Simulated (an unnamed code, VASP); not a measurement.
# Two plane-wave programs on IrS

```
Ir S
1.0
     0.00000    2.67211    2.67211
     2.67211    0.00000    2.67211
     2.67211    2.67211    0.00000
Ir S
1 1
Cartesian
  0.0000 0.0000 0.0000
  2.6721 2.6721 2.6721
```

The cell was built by a generator and needn't be a form met in nature.

Alike in both runs: task single point; functional HSE(alpha, omega); k mesh 5 × 5 × 5; occupations fermi-dirac, width 0.05 eV; no spin polarisation.

```csv
,VASP,unnamed code
version,VASP 6.6.1,unnamed code
potentials or method,"VASP PAW PBE potentials, release 64 (Ir, S)",unnamed-code PAW
plane-wave cutoff (eV),520,420
valence electrons in the cell,15,23
```

```tsv
	VASP	unnamed code	unnamed code less VASP
gap on the k mesh at the Fermi level (eV)	none	none	-
pressure (GPa)	-26.8	-27.1	-0.30
```

A gap of «none» marks a metal or a gap that the smearing closes. The two sets of potentials don't hold the same shells in valence.

Caveats: the k mesh is coarse (spacing up to 0.41 Å⁻¹), so the values aren't converged, least of all with exact exchange; the PAW data sets were made with another functional, which shifts forces and pressure a little (VASP); the PAW data sets come from PBE, with cores solved anew for the run's functional, which leaves a small shift of forces and pressure (unnamed code); the thresholds are loose for stress (unnamed code). The runs have no spin-orbit coupling, so splittings on Ir are missing.

How long it took:

|  | VASP | unnamed code |
| --- | --- | --- |
| wall time | not given | 6.5 s |
| run on | 1 core | 2 threads |
| processor | Intel Xeon Platinum 8259CL (Skylake/Cascade Lake) | AMD EPYC 7R13 (Zen 3) |
| GPUs | none | 1 NVIDIA H100 GPU |
| launch command | `mpirun -np 1 vasp_std > vasp.out` | not recorded |

Each time is that of a single run on a shared host, so it is rough. A time includes anything else that the run computed. The unnamed code was a development build. These times show the scale of the cost.
